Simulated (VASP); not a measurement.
Calculation: PBE GGA, VASP's PBE PAW potentials (set 64) (plane waves; VASP 6.6.1).

A VASP calculation is set up with these files.

**INCAR**
```
SYSTEM = Mg28Se26
PREC = Normal; ENCUT = 400; LREAL = Auto
LASPH = T; ISYM = 0; NELECT = 211.0
EDIFF = 1E-5; NELM = 100; NELMIN = 4
ALGO = Fast; LMAXMIX = 4
ISMEAR = 0; SIGMA = 0.05
GGA = PE
ISPIN = 2; NUPDOWN = 1
IBRION = 2; NSW = 60; ISIF = 2
EDIFFG = -0.03
LWAVE = F; LCHARG = F; LORBIT = 10
```

KPOINTS:
```
Automatic mesh
0
Gamma
1 1 1
0 0 0
```

**POSCAR**
```
Mg28Se26
1
    0.0000000000     8.9883025905     8.9883025905
    8.9883025905     0.0000000000     8.9883025905
    8.9883025905     8.9883025905     0.0000000000
Mg Se
28 26
Direct
  0.0000000000   0.0000000000   0.0000000000
  0.0000000000   0.0000000000   0.3333330000
  0.0000000000   0.0000000000   0.6666670000
  0.0000000000   0.3333330000   0.0000000000
  0.0000000000   0.3333330000   0.3333330000
  0.0000000000   0.3333330000   0.6666670000
  0.0000000000   0.6666670000   0.0000000000
  0.0000000000   0.6666670000   0.3333330000
  0.0000000000   0.6666670000   0.6666670000
  0.3333330000   0.0000000000   0.0000000000
  0.3333330000   0.0000000000   0.3333330000
  0.3333330000   0.0000000000   0.6666670000
  0.3333330000   0.3333330000   0.0000000000
  0.3300950000   0.3313770000   0.3389570000
  0.4157950000   0.4150840000   0.4172210000
  0.3313470000   0.3321720000   0.6644790000
  0.3333330000   0.6666670000   0.0000000000
  0.3323600000   0.6651120000   0.3318860000
  0.3333330000   0.6666670000   0.6666670000
  0.6666670000   0.0000000000   0.0000000000
  0.6666670000   0.0000000000   0.3333330000
  0.6666670000   0.0000000000   0.6666670000
  0.6666670000   0.3333330000   0.0000000000
  0.6685840000   0.3359040000   0.3357740000
  0.6666670000   0.3333330000   0.6666670000
  0.6666670000   0.6666670000   0.0000000000
  0.6666670000   0.6666670000   0.3333330000
  0.6666670000   0.6666670000   0.6666670000
  0.0833330000   0.0833330000   0.0833330000
  0.0833330000   0.0833330000   0.4166670000
  0.0833330000   0.0833330000   0.7500000000
  0.0833330000   0.4166670000   0.0833330000
  0.0833330000   0.4166670000   0.4166670000
  0.0833330000   0.4166670000   0.7500000000
  0.0833330000   0.7500000000   0.0833330000
  0.0833330000   0.7500000000   0.4166670000
  0.0833330000   0.7500000000   0.7500000000
  0.4166670000   0.0833330000   0.0833330000
  0.4166670000   0.0833330000   0.4166670000
  0.4166670000   0.0833330000   0.7500000000
  0.4166670000   0.4166670000   0.0833330000
  0.4166670000   0.4166670000   0.7500000000
  0.4166670000   0.7500000000   0.0833330000
  0.4166670000   0.7500000000   0.4166670000
  0.4166670000   0.7500000000   0.7500000000
  0.7500000000   0.0833330000   0.0833330000
  0.7500000000   0.0833330000   0.4166670000
  0.7500000000   0.0833330000   0.7500000000
  0.7500000000   0.4166670000   0.0833330000
  0.7500000000   0.4166670000   0.4166670000
  0.7500000000   0.4166670000   0.7500000000
  0.7500000000   0.7500000000   0.0833330000
  0.7500000000   0.7500000000   0.4166670000
  0.7500000000   0.7500000000   0.7500000000
```

POTCAR, in this order: Mg Se (PBE.64 set). Program: vasp_gam. The INCAR's line for the spin-polarised start is left out here.

### Question
What will the output report for the number of irreducible k-points (NKPTS), largest plane-wave count, FFT grid (NGX, NGY, NGZ)?

### Answer

```json
{
  "number of irreducible k-points (NKPTS)": "1",
  "largest_plane_wave_count": "13235",
  "FFT grid (NGX, NGY, NGZ)": "64 × 64 × 64"
}
```

The cell is a supercell with a defect, built from a database entry that may be metastable or hypothetical: Mg_Se, charge +1.
